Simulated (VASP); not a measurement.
CsSnI$_{3}$ (cubic perovskite), at 0.96 of the tabulated volume:

```
CsSnI3
1.0
    6.13594     0.00000     0.00000
    0.00000     6.13594     0.00000
    0.00000     0.00000     6.13594
Cs Sn I
1 1 3
Direct
  0.00000   0.00000   0.00000
  0.50000   0.50000   0.50000
  0.50000   0.00000   0.50000
  0.00000   0.50000   0.50000
  0.50000   0.50000   0.00000
```

The highest filled band near R, direction [111], from PBE with spin-orbit coupling in VASP (PAW); its two spin partners are averaged. The gap over the points computed is 0.20 eV, but it is an inverted one: PBE, which makes gaps too small, here puts the Sn p-like level at R below the Sn s–I p level that should be the valence edge. The mass is thus that of the inverted band, not of the real compound's holes. In this run, the next band on that side lies 1.58 eV away at the edge.

Run with 400 eV cut-off, 4×4×4 Γ-centred mesh, Gaussian smearing of 0.050 eV, potentials Cs_sv Sn_d I.

| distance from the edge in k (1/Å) | distance in energy (meV) |
|---|---|
| 0.012 | 7.1 |
| 0.018 | 16.1 |
| 0.025 | 31.3 |
| 0.035 | 61.6 |
| 0.050 | 122.1 |
| 0.070 | 219.8 |

Problem. Fit E(1 + αE) = ħ²k²/2m* (ħ²/2m0 = 3.810 eV Å²) and predict the row at 0.095 1/Å.

Solution. Least squares on the energies gives the hole mass m* = 0.072 m0 and α = 0.83 per eV, and so 367.4 meV. The run gave 354.8 meV, -12.6 meV from the fit.

Left out are points under 3 meV from the edge, since the levels carry 0.1 meV, and points farther than half the way to the next band.

The compound is CsSnI3 in the cubic perovskite structure, the ideal cubic form; the compound distorts at low or room temperature. The cell was not relaxed at this level.
